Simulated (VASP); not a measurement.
## Al2HgS4: single point with PBE

The system is Al2HgS4, a slab with vacuum.

```xyz
14
Lattice="5.4333 0.0000 0.0000 0.0308 5.5146 0.0000 0.0000 0.0000 17.6178" Properties=species:S:1:pos:R:3 pbc="T T T"
Al    3.3375    3.2872    0.7583
Al    0.6346    0.5196    5.9420
Al    0.3598    3.0275    3.0136
Al    3.1807    0.6110    8.5214
Hg    0.4362    0.2353    0.5677
Hg    3.2977    3.2638    5.7081
S     4.7830    4.5667    4.4187
S     1.8336    2.0788    9.4878
S     4.4401    1.7042    1.8539
S     1.5216    4.5178    7.2782
S     1.5563    1.5915    4.3827
S     4.3720    4.3298    9.5177
S     1.8636    4.4664    2.0467
S     4.6224    1.7957    6.9785
```

The cell was built by a generator and needn't be a form met in nature.

- Program: VASP 6.6.1
- Task: single point
- Functional: PBE
- Potentials or basis: VASP PAW PBE potentials, release 64 (Al, Hg, S)
- Cutoff: 520 eV
- k mesh: 3 × 3 × 1
- Occupations: methfessel-paxton, width 0.15 eV
- Spin: no spin polarisation
- Dipole correction: no
- Further INCAR settings: ALGO = Fast; EDIFF = 1e-06; NBANDS = 55

```
Largest force          : 2.581 eV/Å
Band gap on the k mesh : none (metal or under the smearing width)
```

Forces in eV/Å, atoms in the order of the input:
```
Al   0.268  1.108 -0.747
Al  -1.234 -1.513  0.276
Al   0.402  0.502  2.098
Al   0.183 -1.086 -0.182
Hg  -0.691 -0.753 -1.638
Hg  -1.806  0.414  0.034
S    0.635  0.698 -1.358
S    0.863  0.196 -0.068
S   -0.990  0.502  0.754
S    1.127  0.699  0.345
S    1.306  1.300 -1.807
S   -0.994  0.455 -0.500
S    1.075 -1.225  0.671
S   -0.144 -1.297  2.124
```

Levels at points of the mesh, in eV from the Fermi level:
```csv
k point,band 39,band 40,band 41,band 42,band 43,band 44,band 45,band 46
"(0.00, 0.00, 0.00)",-0.81,-0.67,-0.33,-0.07,0.25,0.30,0.47,2.00
```

Run time: 4 min on 1 thread of Intel(R) Xeon(R) 6975P-C (Granite Rapids) (shared host), peak memory 0.56 GiB.

Caveat: the k mesh is coarse (spacing up to 0.39 Å⁻¹), so the values aren't converged. Spin-orbit coupling is left out, which matters for the levels of Hg.
